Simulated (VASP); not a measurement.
Data:

```
Te
1.0
    2.17692    -3.77053     0.00000
    2.17692     3.77053     0.00000
    0.00000     0.00000     5.97670
Te
3
Direct
  0.00000   0.27357   0.66667
  0.72643   0.72643   0.00000
  0.27357   0.00000   0.33333
```

Computed with MS2 meta-GGA, VASP's PBE PAW potentials (set 64) (plane waves; VASP). Run with 520 eV cut-off, 7×7×4 Γ-centred mesh, tetrahedra with Blöchl corrections, potentials Te.

Unless said otherwise, spin-orbit coupling is left out, though it shifts the bands of the heavy elements here.

### Question
Tabulate the total density of states (states/eV per cell) against energy (eV; zero at the valence-band maximum or, without a gap, the Fermi level).

### Answer

(E (eV), DOS (states/eV)): (-10.00, 2.44); (-9.78, 1.24); (-9.56, 0.83); (-9.35, 0.63); (-9.02, 0.41); (-8.81, 0.29); (-8.59, 0.18); (-8.37, 0.09); (-8.16, 0.01); (-7.94, 0.00); (-7.73, 0.00); (-7.51, 0.00); (-7.19, 0.00); (-6.97, 0.00); (-6.75, 0.00); (-6.54, 0.00); (-6.32, 0.00); (-6.11, 0.00); (-5.89, 0.04); (-5.57, 0.93); (-5.35, 1.65); (-5.13, 2.06); (-4.92, 1.89); (-4.70, 3.43); (-4.49, 2.54); (-4.27, 2.17); (-3.95, 1.93); (-3.73, 2.80); (-3.51, 2.61); (-3.30, 1.85); (-3.08, 2.10); (-2.87, 2.24); (-2.65, 1.63); (-2.43, 1.41); (-2.11, 1.91); (-1.89, 2.86); (-1.68, 2.96); (-1.46, 2.93); (-1.25, 3.22); (-1.03, 2.96); (-0.81, 2.49); (-0.49, 0.88); (-0.27, 0.24); (-0.06, 0.00); (0.16, 0.00); (0.37, 0.00); (0.59, 0.08); (0.81, 2.53); (1.13, 3.33); (1.35, 2.28); (1.56, 2.09); (1.78, 2.99); (1.99, 3.15); (2.21, 2.42); (2.43, 2.00); (2.64, 1.63); (2.97, 1.51); (3.18, 0.78); (3.40, 0.18); (3.61, 0.83)
The k-mesh misses the H point, where both band edges lie and the gap is only 0.12 eV, so the empty range around zero comes out too wide in this density of states.
Within 2 eV below the valence-band maximum the largest weight inside VASP's projection spheres is Te p.

The compound is Te in the trig structure. It was relaxed first.
